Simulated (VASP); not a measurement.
# SnGe18H3: relaxation of the atoms with PBEsol

Slab: SnGe18H3, a slab with vacuum.

```
Ge H Sn
1.0
    12.08092    0.00000    0.00000
    -6.04046   10.46238    0.00000
     0.00000    0.00000   21.95802
Ge H Sn
54 9 3
Direct
  0.00765 0.01529 0.70398
  0.00765 0.32569 0.70398
  0.98471 0.65902 0.70398
  0.34098 0.99235 0.70398
  0.31804 0.32569 0.70398
  0.34098 0.68196 0.70398
  0.65137 0.99235 0.70398
  0.67431 0.34863 0.70398
  0.67431 0.65902 0.70398
  0.11111 0.22222 0.64605
  0.11111 0.55556 0.66655
  0.11111 0.88889 0.66655
  0.44444 0.22222 0.66655
  0.44444 0.55556 0.66655
  0.44444 0.88889 0.64605
  0.77778 0.22222 0.66655
  0.77778 0.55556 0.64605
  0.77778 0.88889 0.66655
  0.11111 0.22222 0.55424
  0.11111 0.55556 0.55424
  0.11111 0.88889 0.55424
  0.44444 0.22222 0.55424
  0.44444 0.55556 0.55424
  0.44444 0.88889 0.55424
  0.77778 0.22222 0.55424
  0.77778 0.55556 0.55424
  0.77778 0.88889 0.55424
  0.22222 0.11111 0.51680
  0.22222 0.44444 0.51680
  0.22222 0.77778 0.51680
  0.55556 0.11111 0.51680
  0.55556 0.44444 0.51680
  0.55556 0.77778 0.51680
  0.88889 0.11111 0.51680
  0.88889 0.44444 0.51680
  0.88889 0.77778 0.51680
  0.22222 0.11111 0.40450
  0.22222 0.44444 0.40450
  0.22222 0.77778 0.40450
  0.55556 0.11111 0.40450
  0.55556 0.44444 0.40450
  0.55556 0.77778 0.40450
  0.88889 0.11111 0.40450
  0.88889 0.44444 0.40450
  0.88889 0.77778 0.40450
  0.00000 0.00000 0.36706
  0.00000 0.33333 0.36706
  0.00000 0.66667 0.36706
  0.33333 0.00000 0.36706
  0.33333 0.33333 0.36706
  0.33333 0.66667 0.36706
  0.66667 0.00000 0.36706
  0.66667 0.33333 0.36706
  0.66667 0.66667 0.36706
  0.00000 0.00000 0.29602
  0.00000 0.33333 0.29602
  0.00000 0.66667 0.29602
  0.33333 0.00000 0.29602
  0.33333 0.33333 0.29602
  0.33333 0.66667 0.29602
  0.66667 0.00000 0.29602
  0.66667 0.33333 0.29602
  0.66667 0.66667 0.29602
  0.11111 0.22222 0.79780
  0.44444 0.88889 0.78231
  0.77778 0.55556 0.78231
```

```yaml
Program: VASP 6.6.1
Task: relaxation of the atoms
Functional: PBEsol
Potentials_or_basis: VASP PAW PBE potentials, release 64 (Ge, H, Sn)
Cutoff: 300 eV
k_mesh: 3 × 3 × 1
Occupations: gaussian, width 0.03 eV
Spin: no spin polarisation
Atoms_held_fixed_from_0: "[36, 37, 38, 39, 40, 41, 42, 43, 44, 45, 46, 47, 48, 49, 50, 51, 52, 53, 54, 55, 56, 57, 58, 59, 60, 61, 62]"
Further_INCAR_settings: ALGO = Normal; EDIFF = 1e-07; IBRION = 2; EDIFFG = -0.02; NSW = 60
```

```
Energy gained by relaxing : 59.3 meV/atom
Ionic steps               : 26
Band gap on the k mesh    : none (metal or under the smearing width)
```

The path:
| step | energy change (eV) | largest force (eV/Å) | pressure (GPa) |
| --- | --- | --- | --- |
| 1 | 0.0000 | 7.5278 | 0.25 |
| 2 | -1.5399 | 4.1409 | 0.16 |
| 3 | -3.2131 | 0.8427 | -0.11 |
| 4 | -3.5412 | 0.6814 | -0.22 |
| 5 | -3.6543 | 0.4824 | -0.30 |
| 6 | -3.7441 | 0.4232 | -0.31 |
| 7 | -3.7798 | 0.5078 | -0.32 |
| 8 | -3.8374 | 0.3860 | -0.33 |
| 9 | -3.8565 | 0.3590 | -0.33 |
| 10 | -3.8910 | 0.3341 | -0.35 |
| 11 | -3.8989 | 0.3349 | -0.37 |
| 12 | -3.9067 | 0.3373 | -0.38 |
| 13 | -3.9074 | 0.3368 | -0.38 |
| 14 | -3.9103 | 0.3339 | -0.39 |
| 15 | -3.9109 | 0.3314 | -0.40 |
| 16 | -3.9119 | 0.3278 | -0.41 |
| 17 | -3.9119 | 0.3276 | -0.41 |
| 18 | -3.9124 | 0.3258 | -0.41 |
| 19 | -3.9124 | 0.3250 | -0.42 |
| 20 | -3.9128 | 0.3239 | -0.42 |
| 21 | -3.9129 | 0.3210 | -0.43 |
| 22 | -3.9131 | 0.3221 | -0.43 |
| 23 | -3.9134 | 0.3219 | -0.43 |
| 24 | -3.9139 | 0.3212 | -0.44 |
| 25 | -3.9139 | 0.3213 | -0.44 |
| 26 | -3.9143 | 0.3212 | -0.45 |

Final structure:
```
CELL_PARAMETERS angstrom
12.08092 0.00000 0.00000
-6.04046 10.46238 0.00000
0.00000 0.00000 21.95802
ATOMIC_POSITIONS crystal
Ge 0.00834 0.01667 0.70629
Ge 0.00834 0.32500 0.70629
Ge 0.98459 0.65896 0.70514
Ge 0.34105 0.99228 0.70515
Ge 0.31666 0.32500 0.70629
Ge 0.34105 0.68211 0.70515
Ge 0.65123 0.99228 0.70515
Ge 0.67437 0.34875 0.70514
Ge 0.67437 0.65896 0.70514
Ge 0.11111 0.22222 0.64965
Ge 0.11077 0.55477 0.67452
Ge 0.11077 0.88933 0.67452
Ge 0.44400 0.22256 0.67452
Ge 0.44400 0.55477 0.67452
Ge 0.44444 0.88889 0.64944
Ge 0.77856 0.22256 0.67452
Ge 0.77778 0.55556 0.64942
Ge 0.77856 0.88933 0.67452
Ge 0.11111 0.22222 0.54004
Ge 0.11112 0.55536 0.55960
Ge 0.11112 0.88909 0.55960
Ge 0.44424 0.22222 0.55960
Ge 0.44424 0.55536 0.55960
Ge 0.44444 0.88889 0.53967
Ge 0.77798 0.22222 0.55960
Ge 0.77778 0.55556 0.53961
Ge 0.77798 0.88909 0.55960
Ge 0.22529 0.10805 0.51638
Ge 0.22529 0.45058 0.51638
Ge 0.21564 0.77449 0.51655
Ge 0.55884 0.11769 0.51655
Ge 0.54908 0.44121 0.51649
Ge 0.55884 0.77449 0.51655
Ge 0.88276 0.10805 0.51638
Ge 0.89213 0.44121 0.51649
Ge 0.89213 0.78425 0.51649
Ge 0.22222 0.11111 0.40450
Ge 0.22222 0.44444 0.40450
Ge 0.22222 0.77778 0.40450
Ge 0.55556 0.11111 0.40450
Ge 0.55556 0.44444 0.40450
Ge 0.55556 0.77778 0.40450
Ge 0.88889 0.11111 0.40450
Ge 0.88889 0.44444 0.40450
Ge 0.88889 0.77778 0.40450
Ge 0.00000 0.00000 0.36706
Ge 0.00000 0.33333 0.36706
Ge 0.00000 0.66667 0.36706
Ge 0.33333 0.00000 0.36706
Ge 0.33333 0.33333 0.36706
Ge 0.33333 0.66667 0.36706
Ge 0.66667 0.00000 0.36706
Ge 0.66667 0.33333 0.36706
Ge 0.66667 0.66667 0.36706
H 0.00000 0.00000 0.29602
H 0.00000 0.33333 0.29602
H 0.00000 0.66667 0.29602
H 0.33333 0.00000 0.29602
H 0.33333 0.33333 0.29602
H 0.33333 0.66667 0.29602
H 0.66667 0.00000 0.29602
H 0.66667 0.33333 0.29602
H 0.66667 0.66667 0.29602
Sn 0.11111 0.22222 0.78932
Sn 0.44444 0.88889 0.78716
Sn 0.77778 0.55556 0.78711
```

Levels at points of the mesh, in eV from the Fermi level:
```csv
k point,band 115,band 116,band 117,band 118,band 119,band 120,band 121,band 122
"(0.00, 0.00, 0.00)",-0.46,-0.32,-0.30,-0.08,0.00,0.00,0.35,0.52
```

It took 2.3 h on 8 MPI ranks on Intel(R) Xeon(R) Platinum 8488C (Sapphire Rapids), with other jobs on the host, peak memory 0.63 GiB a rank.

Caveat: the cutoff is under 1.25 times the usual one of these potentials, so pressure, stress and relaxed cells hold a basis-set (Pulay) error; the PAW data sets were made with another functional, which shifts forces and pressure a little.
